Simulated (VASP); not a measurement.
These are LDA (Ceperley-Alder, Perdew-Zunger), VASP's LDA PAW potentials (set 64) (plane waves; VASP) values and carry that method's errors.

Input for VASP

POSCAR:
```
Rb2Te
1
    0.0000000000     4.1413630575     4.1413630575
    4.1413630575     0.0000000000     4.1413630575
    4.1413630575     4.1413630575     0.0000000000
Rb Te
2 1
Direct
  0.2500000000   0.2500000000   0.2500000000
  0.7500000000   0.7500000000   0.7500000000
  0.0000000000   0.0000000000   0.0000000000
```

KPOINTS:
```
Regular mesh
0
Gamma
8 8 8
```

**INCAR**
```
SYSTEM  =  Rb2Te
PREC  =  Accurate; ENCUT  =  400; LREAL  =  F
LASPH  =  T; NBANDS  =  48
EDIFF  =  1E-7; NELM  =  100; ALGO  =  Normal
LMAXMIX  =  4
ISMEAR  =  0; SIGMA  =  0.01
LWAVE  =  F; LCHARG  =  F; NEDOS  =  1001
LOPTICS  =  T; CSHIFT  =  0.1
```

POTCAR, in this order: Rb_sv Te (LDA.64 set). Program: vasp_std.

Output

OUTCAR:
```
 ion  position               nearest neighbor table
   1  0.250  0.250  0.250-   3 3.59   3 3.59   3 3.59   3 3.59   2 4.14   2 4.14   2 4.14   2 4.14
                             2 4.14   2 4.14
   2  0.750  0.750  0.750-   3 3.59   3 3.59   3 3.59   3 3.59   1 4.14   1 4.14   1 4.14   1 4.14
                             1 4.14   1 4.14
   3  0.000  0.000  0.000-   2 3.59   2 3.59   2 3.59   1 3.59   2 3.59   1 3.59   1 3.59   1 3.59
  LATTYP: Found a face centered cubic cell.
 ALAT       =     8.2827261150
 Subroutine PRICEL returns:
 Original cell was already a primitive cell.
 Subroutine GETGRP returns: Found 48 space group operations
The static configuration has the point symmetry O_h .
The dynamic configuration has the point symmetry O_h .
 Subroutine INISYM returns: Found 48 space group operations
 Subroutine IBZKPT returns following result:
 Found     29 irreducible k-points:

 Following reciprocal coordinates:
            Coordinates               Weight
  0.000000  0.000000  0.000000      1.000000
  0.125000  0.000000  0.000000      8.000000
  0.250000  0.000000  0.000000      8.000000
  0.375000  0.000000  0.000000      8.000000
  0.500000  0.000000  0.000000      4.000000
  0.125000  0.125000  0.000000      6.000000
...
```

### OSZICAR
```
       N       E                     dE             d eps       ncg     rms          rms(c)
DAV:   1     0.988084100885E+02    0.98808E+02   -0.70830E+03  2784   0.327E+02
DAV:   2    -0.390609763442E+01   -0.10271E+03   -0.98821E+02  3544   0.100E+02
DAV:   3    -0.963599664790E+01   -0.57299E+01   -0.56551E+01  4064   0.188E+01
DAV:   4    -0.979832137865E+01   -0.16232E+00   -0.16213E+00  3832   0.237E+00
DAV:   5    -0.980043236598E+01   -0.21110E-02   -0.21109E-02  3864   0.279E-01    0.445E+00
DAV:   6    -0.910917944420E+01    0.69125E+00   -0.54935E-01  3136   0.150E+00    0.325E+00
DAV:   7    -0.898153505189E+01    0.12764E+00   -0.36399E-01  3360   0.107E+00    0.164E+00
DAV:   8    -0.898156693056E+01   -0.31879E-04   -0.39914E-02  2968   0.387E-01    0.356E-01
DAV:   9    -0.897920790374E+01    0.23590E-02   -0.52081E-03  3400   0.129E-01    0.225E-01
DAV:  10    -0.897984366996E+01   -0.63577E-03   -0.16870E-03  3288   0.677E-02    0.693E-02
DAV:  11    -0.897987728007E+01   -0.33610E-04   -0.61395E-04  3160   0.434E-02    0.256E-02
DAV:  12    -0.897990258256E+01   -0.25302E-04   -0.35303E-05  3432   0.125E-02    0.118E-02
DAV:  13    -0.897990286705E+01   -0.28450E-06   -0.25846E-06  3488   0.388E-03    0.453E-03
DAV:  14    -0.897990273913E+01    0.12792E-06   -0.96508E-07  3280   0.260E-03    0.204E-03
DAV:  15    -0.897990266405E+01    0.75079E-07   -0.39818E-07  3096   0.119E-03
   1 F= -.89799027E+01 E0= -.89799027E+01  d E =-.230912E-11
 imaginary and real dielectric function
```

File OUTCAR:
```
------------------------ aborting loop because EDIFF is reached ----------------------------------------
  FORCE on cell =-STRESS in cart. coord.  units (eV):
  Direction    XX          YY          ZZ          XY          YZ          ZX
  --------------------------------------------------------------------------------------
  Total       -0.0516114     -0.0516114     -0.0516114     -0.0000000     -0.0000000      0.0000000
  in kB       -0.5820985     -0.5820985     -0.5820985     -0.0000000     -0.0000000      0.0000000
  external PRESSURE =      -0.5820985 kB  Pullay stress =       0.0000000 kB
  volume of cell :      142.06
      direct lattice vectors                 reciprocal lattice vectors
     0.000000000  4.141363057  4.141363057    -0.120733197  0.120733197  0.120733197
     4.141363057  0.000000000  4.141363057     0.120733197 -0.120733197  0.120733197
     4.141363057  4.141363057  0.000000000     0.120733197  0.120733197 -0.120733197
  FREE ENERGIE OF THE ION-ELECTRON SYSTEM (eV)
  ---------------------------------------------------
  free  energy   TOTEN  =        -8.9799026641 eV

  energy  without entropy=       -8.9799026640  energy(sigma->0) =       -8.97990266

 plasma frequency squared (from intraband transitions) (eV^2)
  --------------------------------------------------------------------------------------
       0.000       0.000      -0.000
       0.000       0.000       0.000
      -0.000       0.000       0.000

 plasma frequency squared (from interband transitions, int dw w eps(2)(w)) (eV^2)
  --------------------------------------------------------------------------------------
     211.933       0.000      -0.000       0.000       0.000       0.000
      -0.000      -0.000     211.933       0.000      -0.000       0.000
       0.000      -0.000      -0.000      -0.000     211.933       0.000
```
(Selected blocks of OUTCAR.)

The dielectric response may not be converged in the k-mesh; for small gaps it tends to come out too large.

The structure comes from a computed database's Rb2Te entry (Fm-3m); how it stands against other phases isn't given here. It was relaxed first, which changed the volume by -9 %.
